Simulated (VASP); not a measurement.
Calculation: PBEsol GGA, VASP's PBE PAW potentials (set 64) (plane waves; VASP 6.6.1).

VASP ran on this input.

### KPOINTS
```
Automatic mesh
0
Gamma
7 7 7
0 0 0
```

**INCAR**
```
SYSTEM = ZnTe
PREC = Accurate
ENCUT = 400
EDIFF = 1E-6
NELM = 100
ALGO = Normal
LREAL = .FALSE.
LASPH = .TRUE.
ISMEAR = 0
SIGMA = 0.05
GGA = PS
LMAXMIX = 4
LWAVE = .FALSE.
LCHARG = .FALSE.
IBRION = 2
ISIF = 3
NSW = 60
EDIFFG = -0.01
```

File POSCAR:
```
ZnTe
1
    0.0000000000     3.0500000000     3.0500000000
    3.0500000000     0.0000000000     3.0500000000
    3.0500000000     3.0500000000     0.0000000000
Zn Te
1 1
Direct
  0.0000000000   0.0000000000   0.0000000000
  0.2500000000   0.2500000000   0.2500000000
```

POTCAR, in this order: Zn Te (PBE.64 set). Program: vasp_std.

Output

OUTCAR:
```
 ion  position               nearest neighbor table
   1  0.000  0.000  0.000-   2 2.64   2 2.64   2 2.64   2 2.64
   2  0.250  0.250  0.250-   1 2.64   1 2.64   1 2.64   1 2.64
  LATTYP: Found a face centered cubic cell.
 ALAT       =     6.1000000000
 Subroutine PRICEL returns:
 Original cell was already a primitive cell.
 Subroutine GETGRP returns: Found 24 space group operations
The static configuration has the point symmetry T_d .
The dynamic configuration has the point symmetry T_d .
 Subroutine INISYM returns: Found 24 space group operations
 Subroutine IBZKPT returns following result:
 Found     20 irreducible k-points:

 Following reciprocal coordinates:
            Coordinates               Weight
  0.000000  0.000000  0.000000      1.000000
  0.142857  0.000000  0.000000      8.000000
  0.285714  0.000000  0.000000      8.000000
  0.428571  0.000000  0.000000      8.000000
  0.142857  0.142857  0.000000      6.000000
  0.285714  0.142857  0.000000     24.000000
  0.428571  0.142857  0.000000     24.000000
 -0.428571  0.142857  0.000000     24.000000
 -0.285714  0.142857  0.000000     24.000000
 -0.142857  0.142857  0.000000     12.000000
  0.285714  0.285714  0.000000      6.000000
  0.428571  0.285714  0.000000     24.000000
 -0.428571  0.285714  0.000000     24.000000
 -0.285714  0.285714  0.000000     12.000000
  0.428571  0.428571  0.000000      6.000000
 -0.428571  0.428571  0.000000     12.000000
  0.428571  0.285714  0.142857     24.000000
 -0.428571  0.285714  0.142857     48.000000
 -0.428571  0.428571  0.142857     24.000000
 -0.285714  0.428571  0.142857     24.000000
   k-points           NKPTS =     20   k-points in BZ     NKDIM =     20   number of bands    NBANDS=     13
   number of dos      NEDOS =    301   number of ions     NIONS =      2
   total plane-waves  NPLWV =  21952
   dimension x,y,z NGX =    28 NGY =   28 NGZ =   28
...
```

OSZICAR:
```
       N       E                     dE             d eps       ncg     rms          rms(c)
DAV:   1     0.690727081436E+02    0.69073E+02   -0.73886E+03   520   0.122E+03
DAV:   2    -0.217414140977E+01   -0.71247E+02   -0.68305E+02   540   0.231E+02
DAV:   3    -0.606466404732E+01   -0.38905E+01   -0.38797E+01   665   0.575E+01
DAV:   4    -0.611792490311E+01   -0.53261E-01   -0.53251E-01   659   0.657E+00
DAV:   5    -0.611872463815E+01   -0.79974E-03   -0.79973E-03   658   0.599E-01    0.482E+00
DAV:   6    -0.592535664453E+01    0.19337E+00   -0.75799E-01   610   0.269E+01    0.381E+00
DAV:   7    -0.591293270501E+01    0.12424E-01   -0.12878E-01   580   0.439E+00    0.159E+00
DAV:   8    -0.591055623375E+01    0.23765E-02   -0.46998E-03   638   0.723E-01    0.382E-01
DAV:   9    -0.591044250872E+01    0.11373E-03   -0.81145E-04   620   0.439E-01    0.125E-01
DAV:  10    -0.591044839085E+01   -0.58821E-05   -0.11969E-04   573   0.121E-01    0.873E-02
DAV:  11    -0.591047068625E+01   -0.22295E-04   -0.36832E-05   563   0.378E-02    0.151E-02
DAV:  12    -0.591047231483E+01   -0.16286E-05   -0.49199E-06   600   0.336E-02    0.174E-02
DAV:  13    -0.591047223621E+01    0.78628E-07   -0.84637E-07   380   0.107E-02
   1 F= -.59104722E+01 E0= -.59104722E+01  d E =-.591047E+01
       N       E                     dE             d eps       ncg     rms          rms(c)
DAV:   1    -0.600756560616E+01   -0.97093E-01   -0.12120E+00   625   0.214E+01    0.221E+00
DAV:   2    -0.592607433030E+01    0.81491E-01   -0.36688E-01   615   0.172E+01    0.746E-01
DAV:   3    -0.591611355353E+01    0.99608E-02   -0.11742E-02   591   0.181E+00    0.383E-01
DAV:   4    -0.591315614860E+01    0.29574E-02   -0.33942E-03   610   0.536E-01    0.146E-01
DAV:   5    -0.591302246602E+01    0.13368E-03   -0.20531E-04   653   0.164E-01    0.110E-01
DAV:   6    -0.591294248134E+01    0.79985E-04   -0.10088E-04   653   0.141E-01    0.151E-02
DAV:   7    -0.591294218381E+01    0.29753E-06   -0.17254E-05   784   0.690E-02    0.946E-03
DAV:   8    -0.591294238117E+01   -0.19735E-06   -0.23971E-06   468   0.180E-02
   2 F= -.59129424E+01 E0= -.59129424E+01  d E =-.247014E-02
       N       E                     dE             d eps       ncg     rms          rms(c)
DAV:   1    -0.591728716067E+01   -0.43450E-02   -0.54529E-02   625   0.469E+00    0.460E-01
DAV:   2    -0.591372339228E+01    0.35638E-02   -0.14381E-02   615   0.306E+00    0.159E-01
DAV:   3    -0.591327824783E+01    0.44514E-03   -0.39303E-04   553   0.230E-01    0.803E-02
DAV:   4    -0.591314837334E+01    0.12987E-03   -0.11571E-04   595   0.986E-02    0.301E-02
DAV:   5    -0.591314233460E+01    0.60387E-05   -0.87755E-06   623   0.326E-02    0.211E-02
DAV:   6    -0.591313999439E+01    0.23402E-05   -0.39527E-06   530   0.265E-02    0.325E-03
DAV:   7    -0.591314011042E+01   -0.11602E-06   -0.39130E-07   260   0.135E-02
   3 F= -.59131401E+01 E0= -.59131401E+01  d E =-.266787E-02
```

File OUTCAR:
```
------------------------ aborting loop because EDIFF is reached ----------------------------------------
  FORCE on cell =-STRESS in cart. coord.  units (eV):
  Direction    XX          YY          ZZ          XY          YZ          ZX
  --------------------------------------------------------------------------------------
  Total       -0.0022816     -0.0022816     -0.0022816     -0.0000000      0.0000000      0.0000000
  in kB       -0.0655494     -0.0655494     -0.0655494     -0.0000000      0.0000000      0.0000000
  external PRESSURE =      -0.0655494 kB  Pullay stress =       0.0000000 kB
  volume of cell :       55.77
      direct lattice vectors                 reciprocal lattice vectors
    -0.000000000  3.032403443  3.032403443    -0.164885712  0.164885712  0.164885712
     3.032403443 -0.000000000  3.032403443     0.164885712 -0.164885712  0.164885712
     3.032403443  3.032403443 -0.000000000     0.164885712  0.164885712 -0.164885712
 POSITION                                       TOTAL-FORCE (eV/Angst)
 -----------------------------------------------------------------------------------
      0.00000      0.00000      0.00000        -0.000000     -0.000000     -0.000000
      1.51620      1.51620      1.51620         0.000000      0.000000      0.000000
 -----------------------------------------------------------------------------------
    total drift:                               -0.000001     -0.000001     -0.000001
  FREE ENERGIE OF THE ION-ELECTRON SYSTEM (eV)
  ---------------------------------------------------
  free  energy   TOTEN  =        -5.9131401104 eV

  energy  without entropy=       -5.9131401104  energy(sigma->0) =       -5.91314011

 reached required accuracy - stopping structural energy minimisation
```
(Selected blocks of OUTCAR.)

CONTCAR:
```
ZnTe
   1.00000000000000
    -0.0000000000000000    3.0324034431843532    3.0324034431843532
     3.0324034431843532   -0.0000000000000000    3.0324034431843532
     3.0324034431843532    3.0324034431843532   -0.0000000000000000
  Zn              Te
     1     1
Direct
     0.0000000000000000    0.0000000000000000    0.0000000000000000
     0.2500000000000000    0.2500000000000000    0.2500000000000000
```

The compound is ZnTe in the zinc blende structure. This run relaxes it. Symmetry was kept, so distortions that lower it aren't found.
